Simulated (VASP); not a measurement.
# LaBr (R-3m) in VASP: single point with r2SCAN

Aim: the single point of LaBr with r2SCAN.

Everything below comes from runs of VASP 6.6.1. Logs are shortened: lines on timing, memory, paths and dates and some standing lists are left out, and cuts for length are marked.

## Step 1: The cell of the first run

Symmetry: R-3m, No. 166, trigonal system. Conventional cell: a = 4.116 Å, b = 4.116 Å, c = 30.676 Å, α = 90.00°, β = 90.00°, γ = 120.00°. La (site symmetry 3m) has 3 Br at 3.07 Å and 9 La at 3.81 to 4.12 Å within 4.2 Å. Br (site symmetry 3m) has 3 La at 3.07 Å and 9 Br at 4.11 to 4.12 Å within 4.2 Å.

## Step 2: Single point, r2SCAN

File POSCAR:

```
LaBr
1.0
    4.1159092156     -0.0000002798     -0.0000000720
   -2.0579543655      3.5644820802     -0.0000000264
   -2.0579543480      1.1881609657     10.2253411579
La Br
2 2
Direct
    0.2152390405      0.7847609595      0.6457171214
    0.7847609595      0.2152390405      0.3542828786
    0.3880487436      0.6119512564      0.1641462308
    0.6119512564      0.3880487436      0.8358537692
```

File INCAR.step1:

```
  PREC = Accurate
  ENCUT = 520
  ISMEAR = 1
  SIGMA = 0.0111
  LREAL = F
  LASPH = T
  NELM = 60
  NBANDS = 26
  GGA = PE
  ALGO = Normal
  EDIFF = 1E-4
  LWAVE = T
  LCHARG = F
```

File INCAR.step2:

```
  PREC = Accurate
  ENCUT = 520
  EDIFF = 1E-7
  ISMEAR = 1
  SIGMA = 0.0111
  LREAL = F
  LASPH = T
  NELM = 60
  ALGO = Normal
  ISIF = 2
  LWAVE = F
  LCHARG = T
  METAGGA = R2SCAN
  LMIXTAU = T
  LELF = T
  LVHAR = T
  NBANDS = 26
  ISTART = 1
```

File KPOINTS:

```
regular mesh
0
Gamma
  7 7 7
```

Potentials or basis: VASP PAW PBE potentials, release 64 (La, Br).

Run with:

```sh
$ cat potpaw_PBE.64/La/POTCAR potpaw_PBE.64/Br/POTCAR > POTCAR
$ cp INCAR.step1 INCAR
$ mpirun -np 1 vasp_std > vasp.out
$ cp INCAR.step2 INCAR
$ mpirun -np 1 vasp_std > vasp.out
```

OUTCAR:

```text
PREC = Accurate
   ENCUT = 520
   EDIFF = 1E-7
   ISMEAR = 1
   LREAL = F
   LASPH = T
   NELM = 60
   ISIF = 2
   METAGGA = R2SCAN
   ISTART = 1

 ion  position               nearest neighbor table
   1  0.215  0.785  0.646-   4 3.07   4 3.07   4 3.07
   2  0.785  0.215  0.354-   3 3.07   3 3.07   3 3.07
   3  0.388  0.612  0.164-   2 3.07   2 3.07   2 3.07
   4  0.612  0.388  0.836-   1 3.07   1 3.07   1 3.07

  LATTYP: Found a trigonal (rhomboedric) cell.
 ALAT       =    10.4978333181
 COS(alpha) =     0.9231396722

  Lattice vectors:

 A1 = (   0.0000000175,  -2.3763211145,  10.2253411843)
 A2 = (   2.0579548676,   1.1881606859,  10.2253410859)
 A3 = (  -2.0579543480,   1.1881609657,  10.2253411579)

Analysis of symmetry for initial positions (statically):
=====================================================================
 Subroutine PRICEL returns:
 Original cell was already a primitive cell.

 Routine SETGRP: Setting up the symmetry group for a
 trigonal (rhombohedral) supercell.

 Subroutine GETGRP returns: Found 12 space group operations
 (whereof 12 operations were pure point group operations)
 out of a pool of 12 trial point group operations.

The static configuration has the point symmetry D_3d.

Analysis of symmetry for dynamics (positions and initial velocities):
=====================================================================
 Subroutine PRICEL returns:
 Original cell was already a primitive cell.

 Routine SETGRP: Setting up the symmetry group for a
 trigonal (rhombohedral) supercell.

 Subroutine GETGRP returns: Found 12 space group operations
 (whereof 12 operations were pure point group operations)
 out of a pool of 12 trial point group operations.

The dynamic configuration has the point symmetry D_3d.

 Subroutine INISYM returns: Found 12 space group operations
 (whereof 12 operations are pure point group operations),
 and found     1 'primitive' translations

----------------------------------------------------------------------------------------

                                     Primitive cell

  volume of cell :     150.0168

  direct lattice vectors                    reciprocal lattice vectors
     4.115909216 -0.000000280 -0.000000072     0.242959694  0.140272823  0.032598743
    -2.057954366  3.564482080 -0.000000026     0.000000019  0.280545677 -0.032598754
    -2.057954348  1.188160966 10.225341158     0.000000002  0.000000002  0.097796248

  length of vectors
     4.115909216  4.115909216 10.497833318     0.282433276  0.282433276  0.097796248

  position of ions in fractional coordinates (direct lattice)
     0.215239041  0.784760959  0.645717121
     0.784760959  0.215239041  0.354282879
     0.388048744  0.611951256  0.164146231
     0.611951256  0.388048744  0.835853769

  ion indices of the primitive-cell ions
   primitive index   ion index
                 1           1
                 2           2
                 3           3
                 4           4

----------------------------------------------------------------------------------------

 KPOINTS: regular mesh

Automatic generation of k-mesh.
 Grid dimensions read from file:
 generate k-points for:    7    7    7

 Generating k-lattice:

  Cartesian coordinates                     Fractional coordinates (reciprocal lattice)
     0.034708528  0.020038975  0.004656963     0.142857143  0.000000000  0.000000000
     0.000000003  0.040077954 -0.004656965    -0.000000000  0.142857143  0.000000000
     0.000000000  0.000000000  0.013970893    -0.000000000  0.000000000  0.142857143

  Length of vectors
     0.040347611  0.040347611  0.013970893

  Shift w.r.t. Gamma in fractional coordinates (k-lattice)
     0.000000000  0.000000000  0.000000000

 Subroutine IBZKPT returns following result:
 ===========================================

 Found     44 irreducible k-points:

 Following reciprocal coordinates:
            Coordinates               Weight
  0.000000  0.000000  0.000000      1.000000
  0.142857  0.000000 -0.000000      6.000000
  0.285714  0.000000 -0.000000      6.000000
  0.428571  0.000000 -0.000000      6.000000
  0.142857  0.142857 -0.000000      6.000000
  0.285714  0.142857  0.000000     12.000000
[... 16 lines left out ...]
  0.142857  0.285714  0.142857     12.000000
  0.285714  0.285714  0.142857     12.000000
 [... further k-points ...]
   k-points           NKPTS =     44   k-points in BZ     NKDIM =     44   number of bands    NBANDS=     26
   number of dos      NEDOS =    301   number of ions     NIONS =      4
   total plane-waves  NPLWV =  81920
   dimension x,y,z NGX =    32 NGY =   32 NGZ =   80
   dimension x,y,z NGXF=    64 NGYF=   64 NGZF=  160
   ions per type =               2   2
   NGX,Y,Z   is equivalent  to a cutoff of  12.93, 12.93, 12.67 a.u.
   NGXF,Y,Z  is equivalent  to a cutoff of  25.85, 25.85, 25.34 a.u.
 SYSTEM =  unknown system
   PREC   = accura    normal or accurate (medium, high low for compatibility)
   ISTART =      1    job   : 0-new  1-cont  2-samecut
   ICHARG =      0    charge: 1-file 2-atom 10-const
   ISPIN  =      1    spin polarized calculation?
   LNONCOLLINEAR =      F non collinear calculations
   LSORBIT =      F    spin-orbit coupling
   LASPH  =      T    aspherical Exc in radial PAW
   ENCUT  =  520.0 eV  38.22 Ry    6.18 a.u.   7.65  7.65 19.52*2*pi/ulx,y,z
   NELM   =     60;   NELMIN=  2; NELMDL=  0     # of ELM steps
   EDIFF  = 0.1E-06   stopping-criterion for ELM
   LREAL  =      F    real-space projection
   EDIFFG = 0.1E-05   stopping-criterion for IOM
   NSW    =      0    number of steps for IOM
   IBRION =     -1    ionic relax: 0-MD 1-quasi-New 2-CG
   NFREE  =      0    steps in history (QN), initial steepest desc. (CG)
   ISIF   =      2    stress and relaxation
   ISYM   =      2    0-nonsym 1-usesym 2-fastsym
   POTIM  = 0.5000    time-step for ionic-motion
   TEBEG  =    0.0;   TEEND  =   0.0 temperature during run
   PSTRESS=    0.0 pullay stress
   NELECT =      36.0000    total number of electrons
   NUPDOWN=      -1.0000    fix difference up-down
   EMIN   =  10.00;   EMAX   =-10.00  energy-range for DOS
   EFERMI =   0.00;   METHOD = LEGACY
   ISMEAR =     1;   SIGMA  =   0.01  broadening in eV -4-tet -1-fermi 0-gaus
   EFERMI_NEDOS =   21; number of points for ismear=-14 and -15
   IALGO  =     38    algorithm
   IMIX   =      4    mixing-type and parameters
     AMIX     =   0.40;   BMIX     =  1.00
     AMIX_MAG =   1.60;   BMIX_MAG =  1.00
  volume/ion in A,a.u.               =      37.50       253.09
  Fermi-wavevector in a.u.,A,eV,Ry     =   1.017331  1.922477 14.081521  1.034963
  Thomas-Fermi vector in A             =   2.150726
   LORBIT       =      0    0 simple, 1 ext, 2 COOP (PROOUT), +10 PAW based schemes
   METAGGA = R2SCAN    functional components
   LHFCALC =     F    Hartree Fock is set to
   AEXX    =    0.0000 exact exchange contribution
   IVDW    =     0    specifies the selected vdW correction
   LEPSILON=     F    determine dielectric tensor
   LRPA    =     F    only Hartree local field effects (RPA)
 non-spin polarized calculation
 Methfessel and Paxton  Order N= 1 SIGMA  =   0.01
  energy-cutoff  :      520.00
  volume of cell :      150.02
 maximum number of plane-waves:      4079
   NGX = 15   NGY = 15   NGZ = 39

 number of electron      35.9999998 magnetization

 Free energy of the ion-electron system (eV)
  ---------------------------------------------------
  ext. energy  EPLUGINS =         0.00000000
  ---------------------------------------------------
  free energy    TOTEN  =       -91.62441532 eV

  energy without entropy =      -91.62404287  energy(sigma->0) =      -91.62429117

 E-fermi :   4.7761     XC(G=0):  -8.9085

 val. band max:        4.7755602037   @ k =   0.1429  -0.4286   0.2857
 cond. band min:       4.7783081974   @ k =   0.4286   0.4286   0.1429
 fundamental gap:      0.0027479937
 Fermi energy:         4.7760586854

 k-point     1 :       0.0000    0.0000    0.0000
  band No.  band energies     occupation
      1     -29.7170      2.00000
      2     -29.6373      2.00000
      3     -13.6128      2.00000
      4     -13.2341      2.00000
      5     -12.7506      2.00000
      6     -12.7506      2.00000
[... 18 lines left out ...]
     25       6.4344      0.00000
     26       6.6449      0.00000

 k-point     2 :       0.1429    0.0000   -0.0000
  band No.  band energies     occupation
      1     -29.7047      2.00000
      2     -29.6319      2.00000
      3     -13.5392      2.00000
      4     -13.2834      2.00000
      5     -12.8502      2.00000
      6     -12.7808      2.00000
[... 18 lines left out ...]
     25       6.4961      0.00000
     26       6.6043      0.00000

 k-point     3 :       0.2857    0.0000   -0.0000
  band No.  band energies     occupation
      1     -29.6752      2.00000
      2     -29.6212      2.00000
      3     -13.4595      2.00000
      4     -13.3155      2.00000
      5     -13.1690      2.00000
      6     -12.8449      2.00000
[... 18 lines left out ...]
     25       6.5344      0.00000
     26       6.5769      0.00000

 k-point     4 :       0.4286    0.0000   -0.0000
  band No.  band energies     occupation
      1     -29.6476      2.00000
      2     -29.6164      2.00000
      3     -13.5433      2.00000
      4     -13.4721      2.00000
      5     -13.0153      2.00000
      6     -12.8935      2.00000
[... 18 lines left out ...]
     25       6.5298      0.00000
     26       6.5587      0.00000
[... 496 lines left out ...]
      1     -29.6752      2.00000
      2     -29.6212      2.00000
      3     -13.4646      2.00000
      4     -13.3092      2.00000
      5     -13.1690      2.00000
      6     -12.8449      2.00000
[... 18 lines left out ...]
     25       6.5187      0.00000
     26       6.5788      0.00000

 k-point    23 :       0.1429    0.2857    0.1429
  band No.  band energies     occupation
      1     -29.6544      2.00000
      2     -29.6168      2.00000
      3     -13.4742      2.00000
      4     -13.3807      2.00000
      5     -13.1538      2.00000
      6     -12.8887      2.00000
[... 18 lines left out ...]
     25       6.5317      0.00000
     26       6.5696      0.00000

 k-point    24 :       0.2857    0.2857    0.1429
  band No.  band energies     occupation
      1     -29.6328      2.00000
      2     -29.6181      2.00000
      3     -13.4607      2.00000
      4     -13.3793      2.00000
      5     -13.1492      2.00000
      6     -13.0704      2.00000
[... 18 lines left out ...]
     25       6.5040      0.00000
     26       6.6305      0.00000

 [... further k-points ...]

------------------------ aborting loop because EDIFF is reached ----------------------------------------

  FORCE on cell =-STRESS in cart. coord.  units (eV):
  Direction    XX          YY          ZZ          XY          YZ          ZX
  --------------------------------------------------------------------------------------
  -------------------------------------------------------------------------------------
  Total       -0.0949352     -0.0949352     -0.0876964      0.0000000      0.0000000      0.0000000
  in kB       -1.0139066     -1.0139066     -0.9365959      0.0000000      0.0000000      0.0000000
  external PRESSURE =      -0.9881363 kB  Pullay stress =       0.0000000 kB

 VOLUME and BASIS-vectors are now :
 -----------------------------------------------------------------------------
  energy-cutoff  :      520.00
  volume of cell :      150.02
      direct lattice vectors                 reciprocal lattice vectors
     4.115909216 -0.000000280 -0.000000072     0.242959694  0.140272823  0.032598743
    -2.057954366  3.564482080 -0.000000026     0.000000019  0.280545677 -0.032598754
    -2.057954348  1.188160966 10.225341158     0.000000002  0.000000002  0.097796248

 POSITION                                       TOTAL-FORCE (eV/Angst)
 -----------------------------------------------------------------------------------
     -2.05795      3.56448      6.60268         0.000000      0.000000      0.025815
      2.05795      1.18816      3.62266        -0.000000     -0.000000     -0.025815
      0.00000      2.37632      1.67845         0.000000      0.000000      0.018461
      0.00000      2.37632      8.54689        -0.000000     -0.000000     -0.018461
 -----------------------------------------------------------------------------------
    total drift:                               -0.000000     -0.000000     -0.000000

  FREE ENERGIE OF THE ION-ELECTRON SYSTEM (eV)
  ---------------------------------------------------
  free  energy   TOTEN  =       -91.6244153246 eV

  energy  without entropy=      -91.6240428685  energy(sigma->0) =      -91.62429117
```

Run time: 19 min. Hardware: 1 thread of Intel Xeon Platinum 8259CL at 2.50GHz (Skylake/Cascade Lake), shared host; peak memory 0.42 GiB.

Results:

| Quantity | Value |
| --- | --- |
| Free energy | -91.6244 eV |
| Pressure | -0.1 GPa |
| Largest force | 0.026 eV/Å |
| Band gap on the k mesh | zero (bands 18 and 19 overlap by 0.01 eV) |

Forces on the atoms (eV/Å):
```
La   0.000  0.000  0.026
La   0.000  0.000 -0.026
Br   0.000  0.000  0.018
Br   0.000  0.000 -0.018
```

Caveat: the PAW data sets were made with another functional, which shifts forces and pressure a little; spin-orbit coupling is left out, which moves the levels of the heavy elements.
